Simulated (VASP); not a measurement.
# BaZrO3 (a cell with a defect) in VASP: notebook, part 2 of 2

VASP 6.6.1. Earlier steps stand in the parts before.

### Step 3. Single point, r2SCAN

Contents of POSCAR:

```
BaZrO3
1.0
    8.3619610000      0.0000000000      0.0000000000
    0.0000000000      8.3619610000      0.0000000000
    0.0000000000      0.0000000000      8.3619610000
Zr Ba O
8 8 24
Direct
    0.0525670000      0.0532080000      0.0530250000
    0.2474910000      0.2503920000      0.7587110000
    0.2497100000      0.7588300000      0.2479910000
    0.2431820000      0.7550200000      0.7588360000
    0.7582190000      0.2481970000      0.2502050000
    0.7582830000      0.2438640000      0.7548760000
    0.7543860000      0.7590090000      0.2436200000
    0.7541920000      0.7548600000      0.7547210000
    0.9994300000      0.0005330000      0.5108480000
    0.9999180000      0.5109780000      0.9998850000
    0.9882780000      0.5078460000      0.5120500000
    0.5102780000      0.0001490000      0.0004030000
    0.5115870000      0.9888980000      0.5076220000
    0.5071060000      0.5121860000      0.9887310000
    0.5193280000      0.5199810000      0.5197060000
    0.2825630000      0.2832810000      0.2831920000
    0.1817570000      0.2583520000      0.9967110000
    0.2655780000      0.1592200000      0.5437760000
    0.2677070000      0.7079140000      0.9961090000
    0.2366920000      0.7864070000      0.5009790000
    0.8323400000      0.1916850000      0.9918050000
    0.7216120000      0.2612860000      0.4962360000
    0.7230510000      0.7515890000      0.9957540000
    0.7601940000      0.7334880000      0.4954370000
    0.9961770000      0.1822930000      0.2582400000
    0.9956300000      0.2684450000      0.7078690000
    0.9912750000      0.8329900000      0.1913810000
    0.9952410000      0.7237860000      0.7514560000
    0.5431480000      0.2663150000      0.1593530000
    0.5005160000      0.2374410000      0.7863550000
    0.4957210000      0.7222400000      0.2610970000
    0.4949200000      0.7608860000      0.7333040000
    0.2576800000      0.9968310000      0.1821300000
    0.1909640000      0.9919220000      0.8328370000
    0.1586610000      0.5438720000      0.2661110000
    0.2606200000      0.4964130000      0.7219860000
    0.7073380000      0.9963040000      0.2682250000
    0.7509620000      0.9959410000      0.7236660000
    0.7858050000      0.5011670000      0.2372140000
    0.7327800000      0.4956290000      0.7606950000
```

Contents of INCAR.step1:

```
SYSTEM = BaZrO3
  PREC = Accurate
  ENCUT = 520
  ISMEAR = -1
  SIGMA = 0.05
  LREAL = Auto
  LASPH = .True.
  NELM = 60
  ISYM = 0
  NBANDS = 186
  GGA = PE
  ALGO = Normal
  EDIFF = 1E-4
  LWAVE = .True.
  LCHARG = .False.
```

Contents of INCAR.step2:

```
SYSTEM = BaZrO3
  PREC = Accurate
  ENCUT = 520
  EDIFF = 1E-7
  ISMEAR = -1
  SIGMA = 0.05
  LREAL = Auto
  LASPH = .True.
  NELM = 60
  ALGO = Normal
  ISIF = 2
  LWAVE = .False.
  LCHARG = .False.
  METAGGA = R2SCAN
  LMIXTAU = .True.
  ISYM = 0
  NBANDS = 186
  ISTART = 1
```

Contents of KPOINTS:

```
Automatic mesh
0
Gamma
  1 1 1
  0.25 0.25 0.25
```

Potentials or basis: VASP PAW PBE potentials, release 64 (Zr_sv, Ba_sv, O).

On the command line:

```bash
$ cat potpaw_PBE.64/Zr_sv/POTCAR potpaw_PBE.64/Ba_sv/POTCAR potpaw_PBE.64/O/POTCAR > POTCAR
$ cp INCAR.step1 INCAR
$ mpirun -np 1 vasp_std > vasp.out
$ cp INCAR.step2 INCAR
$ mpirun -np 1 vasp_std > vasp.out
```

OUTCAR:

```text
SYSTEM = BaZrO3
   PREC = Accurate
   ENCUT = 520
   EDIFF = 1E-7
   ISMEAR = -1
   LREAL = Auto
   LASPH = .True.
   NELM = 60
   ISIF = 2
   METAGGA = R2SCAN
   ISYM = 0
   ISTART = 1

 ion  position               nearest neighbor table
   1  0.053  0.053  0.053-  33 2.08  17 2.08  25 2.08  34 2.23  27 2.23  21 2.23  16 3.33   2 3.38
                             3 3.38   5 3.38   7 3.85   4 3.85   6 3.85  12 3.88  10 3.88   9 3.88
   2  0.247  0.250  0.759-  18 1.96  17 2.07  36 2.08  30 2.13  26 2.15  34 2.30   1 3.38   9 3.60
                            10 3.62  14 3.63  12 3.65  11 3.69  13 3.75  15 3.77  16 4.00
   3  0.250  0.759  0.248-  35 1.96  33 2.07  31 2.08  20 2.13  19 2.15  27 2.30   1 3.38  10 3.60
                            12 3.62  13 3.63   9 3.65  14 3.69  11 3.75  15 3.77  16 4.00
   4  0.243  0.755  0.759-  19 2.03  28 2.09  32 2.12  34 2.12  20 2.17  36 2.19  10 3.52   9 3.56
                            14 3.56  11 3.62  15 3.63  12 3.64  13 3.64   1 3.85
   5  0.758  0.248  0.250-  29 1.96  25 2.07  22 2.08  39 2.13  37 2.15  21 2.30   1 3.38  12 3.60
                             9 3.62  11 3.63  10 3.65  13 3.69  14 3.75  15 3.77  16 4.00
   6  0.758  0.244  0.755-  26 2.03  38 2.09  40 2.12  21 2.12  30 2.17  22 2.19   9 3.52  12 3.56
                            11 3.56  13 3.62  15 3.63  10 3.64  14 3.64   1 3.85
   7  0.754  0.759  0.244-  37 2.03  23 2.09  24 2.12  27 2.12  39 2.17  31 2.19  12 3.52  10 3.56
                            13 3.56  14 3.62  15 3.63   9 3.64  11 3.64   1 3.85
   8  0.754  0.755  0.755-  23 2.03  28 2.03  38 2.03  40 2.18  32 2.18  24 2.18  15 3.40  13 3.49
                            11 3.50  14 3.50  10 3.55   9 3.55  12 3.55
   9  0.999  0.001  0.511-  25 2.60  18 2.61  20 2.67  38 2.74  26 2.78  24 3.00  27 3.02  28 3.07
                            34 3.13  37 3.18  22 3.19   6 3.52   8 3.55   4 3.56   2 3.60   5 3.62
  10  1.000  0.511  1.000-  17 2.60  35 2.61  39 2.67  28 2.74  19 2.78  40 3.00  21 3.02  23 3.07
                            27 3.13  26 3.17  36 3.19   4 3.52   8 3.55   7 3.56   3 3.60   2 3.62
  11  0.988  0.508  0.512-  35 2.52  26 2.59  24 2.69  28 2.70  39 2.86  36 2.88  40 2.98  22 3.04
                            20 3.12   8 3.50   6 3.56   4 3.62   5 3.63  16 3.64   7 3.64   2 3.69
  12  0.510  0.000  0.000-  33 2.60  29 2.61  30 2.67  23 2.74  37 2.78  32 3.00  34 3.02  38 3.07
                            21 3.13  19 3.18  31 3.19   7 3.52   8 3.55   6 3.56   5 3.60   3 3.62
  13  0.512  0.989  0.508-  18 2.52  37 2.59  32 2.69  38 2.70  20 2.86  22 2.88  24 2.98  31 3.04
                            30 3.12   8 3.49   7 3.56   6 3.62   3 3.63  16 3.64   4 3.64   5 3.69
[... 224 lines left out ...]
  ---------------------------------------------------
  ext. energy  EPLUGINS =         0.00000000
  ---------------------------------------------------
  free energy    TOTEN  =      -674.05360746 eV

  energy without entropy =     -674.05360746  energy(sigma->0) =     -674.05360746

 E-fermi :   4.7237     XC(G=0): -11.3994

 val. band max:        3.3943576679   @ k =  -0.2500   0.2500   0.2500
 cond. band min:       7.7927226314   @ k =   0.2500  -0.2500   0.2500
 fundamental gap:      4.3983649635
 Fermi energy:         4.7236761043

 k-point     1 :       0.2500    0.2500    0.2500
  band No.  band energies     occupation
      1     -45.8267      2.00000
      2     -45.3072      2.00000
      3     -45.3071      2.00000
      4     -45.3067      2.00000
      5     -45.2673      2.00000
      6     -44.8871      2.00000
[... 689 lines left out ...]
    171       8.9382      0.00000
    172       9.0550      0.00000
 [bands above 172 left out]

------------------------ aborting loop because EDIFF is reached ----------------------------------------

  FORCE on cell =-STRESS in cart. coord.  units (eV):
  Direction    XX          YY          ZZ          XY          YZ          ZX
  --------------------------------------------------------------------------------------
  -------------------------------------------------------------------------------------
  Total       24.9309857     24.9197492     24.9129089      0.2065989      0.1763415      0.1908553
  in kB       68.3165018     68.2857112     68.2669672      0.5661275      0.4832152      0.5229864
  external PRESSURE =      68.2897267 kB  Pullay stress =       0.0000000 kB

 VOLUME and BASIS-vectors are now :
 -----------------------------------------------------------------------------
  energy-cutoff  :      520.00
  volume of cell :      584.69
      direct lattice vectors                 reciprocal lattice vectors
     8.361961000  0.000000000  0.000000000     0.119589173  0.000000000  0.000000000
     0.000000000  8.361961000  0.000000000     0.000000000  0.119589173  0.000000000
     0.000000000  0.000000000  8.361961000     0.000000000  0.000000000  0.119589173

 POSITION                                       TOTAL-FORCE (eV/Angst)
 -----------------------------------------------------------------------------------
      0.43956      0.44492      0.44339        -0.091335     -0.088211     -0.085954
      2.06951      2.09377      6.34431        -0.026295     -0.044187     -0.010230
      2.08807      6.34531      2.07369        -0.043756     -0.000443     -0.023633
      2.03348      6.31345      6.34536        -0.041078      0.007922      0.001567
      6.34020      2.07541      2.09220        -0.005726     -0.025377     -0.041516
      6.34073      2.03918      6.31224         0.011926     -0.041492      0.004886
[... 32 lines left out ...]
      6.57087      4.19074      1.98357        -0.125073      0.011015      0.055916
      6.12748      4.14443      6.36090         0.102503      0.015083      0.043076
 -----------------------------------------------------------------------------------
    total drift:                                0.011561     -0.007011     -0.004903

  FREE ENERGIE OF THE ION-ELECTRON SYSTEM (eV)
  ---------------------------------------------------
  free  energy   TOTEN  =      -674.0536074615 eV

  energy  without entropy=     -674.0536074614  energy(sigma->0) =     -674.05360746
```

OUTCAR.step1:

```text
SYSTEM = BaZrO3
   PREC = Accurate
   ENCUT = 520
   ISMEAR = -1
   LREAL = Auto
   LASPH = .True.
[... 997 lines left out ...]
      6.34073      2.03918      6.31224        -0.017798     -0.016329      0.025966
[... 32 lines left out ...]
      6.57087      4.19074      1.98357        -0.084157      0.005957      0.033866
      6.12748      4.14443      6.36090         0.062477      0.009528      0.052515
 -----------------------------------------------------------------------------------
    total drift:                                0.008634     -0.008858     -0.006752

  FREE ENERGIE OF THE ION-ELECTRON SYSTEM (eV)
  ---------------------------------------------------
  free  energy   TOTEN  =      -327.3398811432 eV

  energy  without entropy=     -327.3398811431  energy(sigma->0) =     -327.33988114
```

Wall time 34 min (1 thread of Intel Xeon 6975P-C (Granite Rapids), shared host); peak memory 0.79 GiB.

What came out:

```yaml
Free_energy: -674.0536 eV
Pressure: 6.8 GPa
Largest_force: 0.358 eV/Å
Band_gap_on_the_k_mesh: 4.40 eV
```

Forces in eV/Å, atoms in the order of the input:
```
Zr  -0.091 -0.088 -0.086
Zr  -0.026 -0.044 -0.010
Zr  -0.044  0.000 -0.024
Zr  -0.041  0.008  0.002
Zr  -0.006 -0.025 -0.042
Zr   0.012 -0.041  0.005
Zr   0.007  0.006 -0.037
Zr   0.010  0.013  0.007
Ba  -0.135 -0.111 -0.010
Ba  -0.114 -0.012 -0.131
Ba  -0.024 -0.080 -0.032
Ba  -0.008 -0.134 -0.111
Ba  -0.036 -0.020 -0.079
Ba  -0.078 -0.035 -0.019
Ba  -0.207 -0.207 -0.205
Ba   0.186  0.184  0.191
O    0.109 -0.072 -0.164
O   -0.030  0.089  0.304
O   -0.073  0.145  0.007
O    0.056 -0.123  0.009
O   -0.026 -0.037 -0.007
O    0.029 -0.008  0.018
O    0.143  0.026  0.042
O    0.044  0.102  0.013
O   -0.162  0.115 -0.075
O    0.006 -0.074  0.145
O   -0.009 -0.025 -0.038
O    0.043  0.142  0.025
O    0.307 -0.033  0.079
O    0.009  0.055 -0.126
O    0.016  0.031 -0.006
O    0.018  0.042  0.101
O   -0.073 -0.164  0.115
O   -0.038 -0.005 -0.022
O    0.088  0.302 -0.036
O   -0.006  0.011  0.031
O    0.143  0.005 -0.076
O    0.025  0.040  0.142
O   -0.125  0.011  0.056
O    0.103  0.015  0.043
```

Levels at points of the mesh, in eV from the valence-band top:
```
           k point  band 158  band 159  band 160  band 161  band 162  band 163
(0.25, 0.25, 0.25)     -0.13     -0.07     -0.04      4.45      4.48      4.53
```

Caveat: the PAW data sets were made with another functional, which shifts forces and pressure a little; spin-orbit coupling is left out, which moves the levels of the heavy elements.
